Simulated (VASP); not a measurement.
A convergence study with VASP on Co (hcp): a few settings are varied, all else stays as given below, so the limit is that of these other settings.

```
CELL_PARAMETERS angstrom
      1.25500    -2.17372     0.00000
      1.25500     2.17372     0.00000
      0.00000     0.00000     4.07000
ATOMIC_POSITIONS crystal
  Co 0.33333 0.66667 0.25000
  Co 0.66667 0.33333 0.75000
```
Starting moments (μB, in the order of the record's atoms Co Co): 1.8 1.8.

All values below come from LDA (Ceperley-Alder, Perdew-Zunger), VASP's LDA PAW potentials (set 64) (plane waves; VASP). The last row used: 550 eV cut-off, 25×25×13 Γ-centred mesh, first-order Methfessel-Paxton smearing of 0.050 eV, potentials Co.

```csv
setting,E (eV/atom),pressure (GPa),moment (μB per two-atom cell),irreducible k-points
"ISMEAR = -1, SIGMA = 0.01, 9×9×5 mesh",-8.0365,-23.30,3.057,36
"ISMEAR = -1, SIGMA = 0.1, 9×9×5 mesh",-8.0375,-23.21,3.030,36
"ISMEAR = -1, SIGMA = 0.4, 9×9×5 mesh",-7.9551,-23.65,0.000,36
"ISMEAR = 0, SIGMA = 0.05, 9×9×5 mesh",-8.0364,-23.33,3.051,36
"ISMEAR = 0, SIGMA = 0.4, 9×9×5 mesh",-8.0332,-23.10,2.968,36
"ISMEAR = 1, SIGMA = 0.05, 9×9×5 mesh",-8.0364,-23.29,3.058,36
"ISMEAR = 1, SIGMA = 0.4, 9×9×5 mesh",-8.0416,-23.10,3.129,36
"ISMEAR = 2, SIGMA = 0.05, 9×9×5 mesh",-8.0365,-23.28,3.060,36
"ISMEAR = 2, SIGMA = 0.2, 9×9×5 mesh",-8.0365,-23.43,3.031,36
"ISMEAR = -1, SIGMA = 0.01, 19×19×10 mesh",-8.0356,-22.98,3.106,240
"ISMEAR = -1, SIGMA = 0.1, 19×19×10 mesh",-8.0350,-22.59,3.115,240
"ISMEAR = -1, SIGMA = 0.4, 19×19×10 mesh",-7.9545,-23.63,0.000,240
"ISMEAR = 0, SIGMA = 0.1, 19×19×10 mesh",-8.0359,-22.82,3.121,240
"ISMEAR = 0, SIGMA = 0.4, 19×19×10 mesh",-8.0304,-22.55,3.035,240
"ISMEAR = 1, SIGMA = 0.05, 19×19×10 mesh",-8.0357,-22.97,3.107,240
"ISMEAR = 1, SIGMA = 0.4, 19×19×10 mesh",(withheld),(withheld),(withheld),240
"ISMEAR = 2, SIGMA = 0.05, 19×19×10 mesh",-8.0356,-22.97,3.104,240
"ISMEAR = 2, SIGMA = 0.2, 19×19×10 mesh",-8.0360,-22.90,3.115,240
"ISMEAR = -1, SIGMA = 0.01, 25×25×13 mesh",-8.0368,-22.61,3.156,455
"ISMEAR = -1, SIGMA = 0.1, 25×25×13 mesh",-8.0354,-22.56,3.119,455
"ISMEAR = 0, SIGMA = 0.01, 25×25×13 mesh",-8.0368,-22.58,3.158,455
"ISMEAR = 0, SIGMA = 0.1, 25×25×13 mesh",(withheld),(withheld),(withheld),455
"ISMEAR = 0, SIGMA = 0.4, 25×25×13 mesh",-8.0305,-22.56,3.034,455
"ISMEAR = 1, SIGMA = 0.05, 25×25×13 mesh",-8.0368,-22.62,3.156,455
```

Some entries are withheld; supply them.

- ISMEAR = 1, SIGMA = 0.4, 19×19×10 mesh, E (eV/atom): -8.0379
- ISMEAR = 1, SIGMA = 0.4, 19×19×10 mesh, pressure (GPa): -22.37
- ISMEAR = 1, SIGMA = 0.4, 19×19×10 mesh, moment (μB): 3.221
- ISMEAR = 0, SIGMA = 0.1, 25×25×13 mesh, E (eV/atom): -8.0366
- ISMEAR = 0, SIGMA = 0.1, 25×25×13 mesh, pressure (GPa): -22.67
- ISMEAR = 0, SIGMA = 0.1, 25×25×13 mesh, moment (μB): 3.143

Left out are rungs that failed or repeat a setting and relaxations that didn't move; long series are thinned to 24 rows.

The compound is Co in the hcp structure. The cell was not relaxed at this level. All runs started ferromagnetic. With Fermi-Dirac smearing (ISMEAR = -1) of 0.4 eV the moment vanishes, so those two rows describe a non-magnetic state; the other rows stay ferromagnetic. Other spin orders were not tried.
